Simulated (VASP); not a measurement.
# FeNi3 (Awaruite): the relaxed cell at several levels of theory, part 2 of 3

How much does the relaxed cell of FeNi3 (Awaruite) depend on the functional? The starting structure is a measured crystal structure from the Crystallography Open Database. The first relaxation on each setting starts from this cell expanded by 3 % in volume.

VASP 6.6.1.

Results so far: PBEsol 10.59 Å³ an atom; LDA 10.23 Å³ an atom.

## 4. Relaxation with PBE

Level of this step: PBE, spin-polarised from a ferromagnetic start; plane waves and PAW (Ni, Fe) (VASP).

PBE, the usual starting point, adds the gradient of the density. This run starts from the cell of an earlier relaxation, which isn't shown; the restart sets up the plane waves anew.

File INCAR:

```
SYSTEM = FeNi3
PREC = Accurate
ENCUT = 450
EDIFF = 1E-06
NELM = 100
ISMEAR = 1
SIGMA = 0.15
LREAL = .FALSE.
ALGO = Normal
GGA = PE
NBANDS = 31
ISPIN = 2
MAGMOM = 1 1 1 3
LASPH = .TRUE.
LMAXMIX = 4
LORBIT = 11
LWAVE = .FALSE.
LCHARG = .FALSE.
KPAR = 8
IBRION = 2
NSW = 50
ISIF = 3
EDIFFG = -0.006
```

File POSCAR:

```
FeNi3
1.0
    3.5417755167      0.0000000000      0.0000000000
    0.0000000000      3.5417755167      0.0000000000
    0.0000000000      0.0000000000      3.5417755167
Ni Fe
3 1
Direct
    0.5000000000      0.5000000000      0.0000000000
    0.5000000000      0.0000000000      0.5000000000
    0.0000000000      0.5000000000      0.5000000000
    0.0000000000      0.0000000000      0.0000000000
```

File KPOINTS:

```
Automatic mesh
0
Gamma
10 10 10
0 0 0
```

PAW data sets: Ni and Fe (PBE family, release 64).

Launch:

```sh
mpirun -np 8 vasp_std
```

What it wrote:

```text
[banner, memory and clock lines left out]
running    8 mpi-ranks, on    1 nodes
[...]
[... a notice as in an earlier step ...]

 LDA part: xc-table for (Slater+PW92), standard interpolation
 POSCAR, INCAR and KPOINTS ok, starting setup
[...]
entering main loop
       N       E                     dE             d eps       ncg     rms          rms(c)
DAV:   1     0.228064637755E+03    0.22806E+03   -0.15475E+04  7360   0.158E+03
DAV:   2    -0.141679220308E+02   -0.24223E+03   -0.22721E+03  6972   0.299E+02
DAV:   3    -0.289247602210E+02   -0.14757E+02   -0.14075E+02  7637   0.981E+01
DAV:   4    -0.291241343284E+02   -0.19937E+00   -0.19921E+00  8092   0.123E+01
[...]
DAV:  13    -0.249996066306E+02   -0.15289E-04   -0.43038E-04  9893   0.332E-01    0.419E-02
DAV:  14    -0.249996213514E+02   -0.14721E-04   -0.66698E-05  8363   0.769E-02    0.350E-02
DAV:  15    -0.249996208677E+02    0.48368E-06   -0.72465E-06  8658   0.570E-02
   1 F= -.24999621E+02 E0= -.24999486E+02  d E =-.249996E+02  mag=     4.7533
[...]
reached required accuracy - stopping structural energy minimisation
```

It took 12 s on 8 MPI ranks of Intel Xeon 6975P-C (Granite Rapids), shared host; peak memory 1.9 GiB.

OUTCAR, selected parts (step 4):

```text
  Total        0.0139633      0.0139633      0.0139633      0.0000000      0.0000000      0.0000000
  in kB        0.5035403      0.5035403      0.5035403      0.0000000      0.0000000      0.0000000
  external PRESSURE =       0.5035403 kB  Pullay stress =       0.0000000 kB

 POSITION                                       TOTAL-FORCE (eV/Angst)
 -----------------------------------------------------------------------------------
      1.77089      1.77089      0.00000         0.000000      0.000000      0.000000
      1.77089      0.00000      1.77089         0.000000      0.000000      0.000000
      0.00000      1.77089      1.77089         0.000000      0.000000      0.000000
      0.00000      0.00000      0.00000         0.000000      0.000000      0.000000
 -----------------------------------------------------------------------------------
    total drift:                                0.000000      0.000000      0.000000

  FREE ENERGIE OF THE ION-ELECTRON SYSTEM (eV)
  ---------------------------------------------------
  free  energy   TOTEN  =       -24.9996208677 eV

  energy  without entropy=      -24.9992161644  energy(sigma->0) =      -24.99948597

 magnetization (x)
# of ion       s       p       d       tot
------------------------------------------
    1       -0.016  -0.043   0.685   0.626
    2       -0.016  -0.043   0.685   0.626
    3       -0.016  -0.043   0.685   0.626
    4        0.012   0.001   2.889   2.902
--------------------------------------------------
tot         -0.036  -0.128   4.943   4.780

[... 2 parts as in an earlier step ...]

[... 2 further parts left out ...]
[key lines of the parts left out:]
E-fermi :   8.6067
```

With PBE the relaxed cell holds 11.107 Å³ an atom, -0.27 % against the measured cell, with a = 3.542 Å. That is +4.84 % from PBEsol.

## 5. Relaxation with PBEsol + D3(BJ)

D3 with Becke-Johnson damping keeps a finite attraction at short range. This run starts from the cell of an earlier relaxation, which isn't shown; the restart sets up the plane waves anew.

Changes to INCAR since step 4:

```diff
@@ -9,3 +9,4 @@
 ALGO = Normal
-GGA = PE
+GGA = PS
+IVDW = 12
 NBANDS = 31
```

File POSCAR:

```
FeNi3
1.0
    3.4561619193      0.0000000000      0.0000000000
    0.0000000000      3.4561619193      0.0000000000
    0.0000000000      0.0000000000      3.4561619193
Ni Fe
3 1
Direct
    0.5000000000      0.5000000000      0.0000000000
    0.5000000000      0.0000000000      0.5000000000
    0.0000000000      0.5000000000      0.5000000000
    0.0000000000      0.0000000000      0.0000000000
```

KPOINTS is that of step 4.

Launch:

```sh
mpirun -np 8 vasp_std
```

What it wrote:

```text
[banner, memory and clock lines left out]
running    8 mpi-ranks, on    1 nodes
[...]
[... a notice as in an earlier step ...]

 [... a notice as in an earlier step ...]

 LDA part: xc-table for (Slater+PW92), standard interpolation
 POSCAR, INCAR and KPOINTS ok, starting setup
[...]
entering main loop
       N       E                     dE             d eps       ncg     rms          rms(c)
DAV:   1     0.228185836060E+03    0.22819E+03   -0.15373E+04  7416   0.160E+03
DAV:   2    -0.171797551119E+02   -0.24537E+03   -0.22981E+03  6958   0.304E+02
DAV:   3    -0.322098578425E+02   -0.15030E+02   -0.14407E+02  7700   0.999E+01
DAV:   4    -0.324162576527E+02   -0.20640E+00   -0.20623E+00  8081   0.125E+01
[...]
DAV:  13    -0.276250076337E+02    0.42645E-04   -0.14679E-04 11245   0.215E-01    0.540E-02
DAV:  14    -0.276249959923E+02    0.11641E-04   -0.26246E-05  9555   0.810E-02    0.182E-02
DAV:  15    -0.276249961424E+02   -0.15008E-06   -0.22739E-06  6847   0.259E-02
[...]
DAV:   6    -0.276212230679E+02    0.24473E-04   -0.12168E-05  9451   0.337E-02    0.893E-03
DAV:   7    -0.276212229689E+02    0.99051E-07   -0.20903E-06  6279   0.144E-02
   2 F= -.29306067E+02 E0= -.29306592E+02  d E =-.112849E-04  mag=     4.6612
 trial-energy change:   -0.000011  1 .order    0.000004   -0.000138    0.000145
 step:   0.5648(harm=  0.4873)  dis= 0.00000  next Energy=   -29.306097 (dE=-0.417E-04)
[...]
N       E                     dE             d eps       ncg     rms          rms(c)
DAV:   1    -0.276235372099E+02   -0.23141E-02   -0.52057E-03  7406   0.102E+00    0.257E-01
DAV:   2    -0.276258901093E+02   -0.23529E-02   -0.10303E-02  8330   0.221E+00    0.832E-01
DAV:   3    -0.276229991891E+02    0.28909E-02   -0.75469E-03  8277   0.205E+00    0.159E-01
DAV:   4    -0.276229168207E+02    0.82368E-04   -0.20367E-04  8751   0.260E-01    0.444E-02
DAV:   5    -0.276229098252E+02    0.69956E-05   -0.28755E-05  9188   0.524E-02    0.196E-02
DAV:   6    -0.276229043640E+02    0.54611E-05   -0.23682E-06  6132   0.171E-02    0.405E-03
DAV:   7    -0.276229045403E+02   -0.17630E-06   -0.81047E-07  3967   0.734E-03
   3 F= -.29306100E+02 E0= -.29306622E+02  d E =-.446231E-04  mag=     4.6620
[...]
reached required accuracy - stopping structural energy minimisation
```

It took 15 s on 8 MPI ranks; peak memory 1.8 GiB.

OUTCAR, selected parts (step 5):

```text
 Edisp (eV)   -1.68484

 Edisp (eV)   -1.68320

  Total       0.01401     0.01401     0.01401     0.00000    -0.00000     0.00000
  in kB       0.54450     0.54450     0.54450     0.00000    -0.00000     0.00000
  external pressure =        0.54 kB  Pullay stress =        0.00 kB

 POSITION                                       TOTAL-FORCE (eV/Angst)
 -----------------------------------------------------------------------------------
      1.72735      1.72735     -0.00000         0.000000      0.000000      0.000000
      1.72735      0.00000      1.72735         0.000000     -0.000000      0.000000
      0.00000      1.72735      1.72735        -0.000000      0.000000      0.000000
      0.00000      0.00000      0.00000         0.000000      0.000000      0.000000
 -----------------------------------------------------------------------------------
    total drift:                                0.000000     -0.000000     -0.000000

  FREE ENERGIE OF THE ION-ELECTRON SYSTEM (eV)
  ---------------------------------------------------
  free  energy   TOTEN  =       -29.3061000666 eV

  energy  without entropy=      -29.3076665423  energy(sigma->0) =      -29.30662223

 magnetization (x)
# of ion       s       p       d       tot
------------------------------------------
    1       -0.015  -0.041   0.668   0.612
    2       -0.015  -0.041   0.668   0.612
    3       -0.015  -0.041   0.668   0.612
    4        0.009   0.004   2.791   2.803
--------------------------------------------------
tot         -0.036  -0.118   4.794   4.640

[... 2 parts as in an earlier step ...]

[... 2 further parts left out ...]
[key lines of the parts left out:]
E-fermi :   9.4234
```

With PBEsol + D3(BJ) the relaxed cell holds 10.308 Å³ an atom, -7.45 % against the measured cell, with a = 3.455 Å. That is -2.70 % from PBEsol.

## 6. Relaxation with r2SCAN

r2SCAN adds the kinetic-energy density, costs more than a GGA and is run with LASPH. This run starts from the cell of an earlier relaxation, which isn't shown; the restart sets up the plane waves anew.

Changes to INCAR since step 5:

```diff
@@ -9,4 +9,4 @@
 ALGO = Normal
-GGA = PS
-IVDW = 12
+METAGGA = R2SCAN
+LASPH = .TRUE.
 NBANDS = 31
@@ -14,3 +14,2 @@
 MAGMOM = 1 1 1 3
-LASPH = .TRUE.
 LMAXMIX = 4
```

File POSCAR:

```
FeNi3
1.0
    3.5131038634      0.0000000000      0.0000000000
    0.0000000000      3.5131038634      0.0000000000
    0.0000000000      0.0000000000      3.5131038634
Ni Fe
3 1
Direct
    0.5000000000      0.5000000000      0.0000000000
    0.5000000000      0.0000000000      0.5000000000
    0.0000000000      0.5000000000      0.5000000000
    0.0000000000      0.0000000000      0.0000000000
```

KPOINTS is that of step 5.

Launch:

```sh
mpirun -np 8 vasp_std
```

What it wrote:

```text
[banner, memory and clock lines left out]
running    8 mpi-ranks, on    1 nodes
[...]
[... a notice as in an earlier step ...]

 [... a notice as in an earlier step ...]

 LDA part: xc-table for (None), standard interpolation
 POSCAR, INCAR and KPOINTS ok, starting setup
[...]
entering main loop
       N       E                     dE             d eps       ncg     rms          rms(c)
DAV:   1     0.206642074614E+03    0.20664E+03   -0.15977E+04  7384   0.165E+03
DAV:   2    -0.433128892844E+02   -0.24995E+03   -0.23401E+03  6965   0.309E+02
DAV:   3    -0.592500016387E+02   -0.15937E+02   -0.15251E+02  7777   0.104E+02
DAV:   4    -0.594690471150E+02   -0.21905E+00   -0.21887E+00  8000   0.130E+01
[...]
DAV:  17    -0.506931568455E+02   -0.21230E-05   -0.41155E-06  7851   0.217E-02    0.721E-03
DAV:  18    -0.506931582046E+02   -0.13591E-05   -0.79623E-07  4485   0.159E-02    0.396E-03
DAV:  19    -0.506931583084E+02   -0.10386E-06   -0.13085E-07  4067   0.681E-03
   1 F= -.50693158E+02 E0= -.50692496E+02  d E =-.506932E+02  mag=     5.2169
[...]
reached required accuracy - stopping structural energy minimisation
```

Elapsed: 23 s, on 8 MPI ranks; peak memory 1.8 GiB; 2.6 min of CPU time.

From OUTCAR (step 6):

```text
  Total       -0.0107492     -0.0107492     -0.0107492     -0.0000000      0.0000000     -0.0000000
  in kB       -0.3972039     -0.3972039     -0.3972039     -0.0000000      0.0000000     -0.0000000
  external PRESSURE =      -0.3972039 kB  Pullay stress =       0.0000000 kB

 POSITION                                       TOTAL-FORCE (eV/Angst)
 -----------------------------------------------------------------------------------
      1.75655      1.75655      0.00000         0.000000      0.000000      0.000000
      1.75655      0.00000      1.75655         0.000000      0.000000      0.000000
      0.00000      1.75655      1.75655         0.000000      0.000000      0.000000
      0.00000      0.00000      0.00000         0.000000      0.000000      0.000000
 -----------------------------------------------------------------------------------
    total drift:                                0.000000     -0.000000     -0.000000

  FREE ENERGIE OF THE ION-ELECTRON SYSTEM (eV)
  ---------------------------------------------------
  free  energy   TOTEN  =       -50.6931583084 eV

  energy  without entropy=      -50.6911713597  energy(sigma->0) =      -50.69249599

 magnetization (x)
# of ion       s       p       d       tot
------------------------------------------
    1       -0.021  -0.072   0.809   0.717
    2       -0.021  -0.072   0.809   0.717
    3       -0.021  -0.072   0.809   0.717
    4        0.024  -0.012   3.151   3.162
--------------------------------------------------
tot         -0.038  -0.228   5.579   5.313

[... 2 parts as in an earlier step ...]

[... 2 further parts left out ...]
[key lines of the parts left out:]
E-fermi :   8.9669
```

With r2SCAN the relaxed cell holds 10.840 Å³ an atom, -2.68 % against the measured cell, with a = 3.513 Å. That is +2.32 % from PBEsol.

## 7. Relaxation with r2SCAN + rVV10

rVV10 adds a nonlocal correlation energy for dispersion. This run starts from the cell of an earlier relaxation, which isn't shown; the restart sets up the plane waves anew.

Changes to INCAR since step 6:

```diff
@@ -10,2 +10,6 @@
 METAGGA = R2SCAN
+LUSE_VDW = .TRUE.
+IVDW_NL = 2
+BPARAM = 11.95
+CPARAM = 0.0093
 LASPH = .TRUE.
```

File POSCAR:

```
FeNi3
1.0
    3.5032142196      0.0000000000      0.0000000000
    0.0000000000      3.5032142196      0.0000000000
    0.0000000000      0.0000000000      3.5032142196
Ni Fe
3 1
Direct
    0.5000000000      0.5000000000      0.0000000000
    0.5000000000      0.0000000000      0.5000000000
    0.0000000000      0.5000000000      0.5000000000
    0.0000000000      0.0000000000      0.0000000000
```

KPOINTS is that of step 6.

Launch:

```sh
mpirun -np 8 vasp_std
```

What it wrote:

```text
[banner, memory and clock lines left out]
running    8 mpi-ranks, on    1 nodes
[...]
[... a notice as in an earlier step ...]

|                                                                             |
|               ----> ADVICE to this user running VASP <----                  |
|                                                                             |
|     You have switched on vdW-DFT.                                           |
|     This routine was written and supplied by Jiri Klimes. We recommend      |
|     that you carefully read and cite the following publications:            |
|       J. Klimes, D.R. Bowler, A. Michelides                                 |
|          J. Phys.: Cond Matt. 22 022201 (2010)                              |
|       J. Klimes, D.R. Bowler, A. Michelides                                 |
|          Phys. Rev. B. 83, 195131 (2011)                                    |
|     and references therein.                                                 |
[...]
Total rVV10 correction in eV:      0.8985155    43.6159843
Total rVV10 correction in eV:      0.8985155    43.6159843
Total rVV10 correction in eV:      0.8985155    43.6159843
DAV:  19    -0.497914502427E+02    0.35288E-07   -0.14599E-07  4130   0.769E-03
Total rVV10 correction in eV:      0.8985107    43.6159843
Total rVV10 correction in eV:      0.8985107    43.6159843
Total rVV10 correction in eV:      0.8985107    43.6159843
Total rVV10 correction in eV:      0.8985107    43.6159843
Total rVV10 correction in eV:      0.8985107    43.6159843
Total rVV10 correction in eV:      0.8985107    43.6159843
Total rVV10 correction in eV:      0.8985107    43.6159843
Total rVV10 correction in eV:      0.8985107    43.6159843
Total rVV10 correction in eV:      0.8985155    43.6159843
Total rVV10 correction in eV:      0.8985155    43.6159843
Total rVV10 correction in eV:      0.8985155    43.6159843
Total rVV10 correction in eV:      0.8985155    43.6159843
Total rVV10 correction in eV:      0.8985155    43.6159843
Total rVV10 correction in eV:      0.8985155    43.6159843
Total rVV10 correction in eV:      0.8985155    43.6159843
Total rVV10 correction in eV:      0.8985155    43.6159843
   1 F= -.49791450E+02 E0= -.49790810E+02  d E =-.497915E+02  mag=     5.2145
[...]
reached required accuracy - stopping structural energy minimisation
```

Elapsed: 34 s, on 8 MPI ranks; peak memory 2.3 GiB; 4.1 min of CPU time.

OUTCAR, selected parts (step 7):

```text
  Total       -0.0148325     -0.0148325     -0.0148325     -0.0000000     -0.0000000     -0.0000000
  in kB       -0.5527467     -0.5527467     -0.5527467     -0.0000000     -0.0000000     -0.0000000
  external PRESSURE =      -0.5527467 kB  Pullay stress =       0.0000000 kB

 POSITION                                       TOTAL-FORCE (eV/Angst)
 -----------------------------------------------------------------------------------
      1.75161      1.75161      0.00000         0.000000      0.000000      0.000000
      1.75161      0.00000      1.75161         0.000000      0.000000      0.000000
      0.00000      1.75161      1.75161         0.000000      0.000000      0.000000
      0.00000      0.00000      0.00000         0.000000      0.000000      0.000000
 -----------------------------------------------------------------------------------
    total drift:                                0.000000     -0.000000     -0.000000

  FREE ENERGIE OF THE ION-ELECTRON SYSTEM (eV)
  ---------------------------------------------------
  free  energy   TOTEN  =       -49.7914502427 eV

  energy  without entropy=      -49.7895304890  energy(sigma->0) =      -49.79081032

 magnetization (x)
# of ion       s       p       d       tot
------------------------------------------
    1       -0.021  -0.072   0.810   0.717
    2       -0.021  -0.072   0.810   0.717
    3       -0.021  -0.072   0.810   0.717
    4        0.024  -0.012   3.143   3.154
--------------------------------------------------
tot         -0.038  -0.230   5.572   5.304

[... 2 parts as in an earlier step ...]

[... 2 further parts left out ...]
[key lines of the parts left out:]
E-fermi :   9.0664
```

With r2SCAN + rVV10 the relaxed cell holds 10.748 Å³ an atom, -3.49 % against the measured cell, with a = 3.503 Å. That is +1.45 % from PBEsol.

[end of part 2 of 3]

[Lines on the potential files, build, host, timing and source positions are cut from VASP's logs without a mark.]

[Logs are printed without paths, hosts, clocks, repeated set-up lines and the standing remarks that a program may print on its own settings, such as how far it seeks lower states.]

[Hosts, paths, dates, database ids (printed as entryN), source tags and the programs' standing remarks are cut or masked in the printed files.]
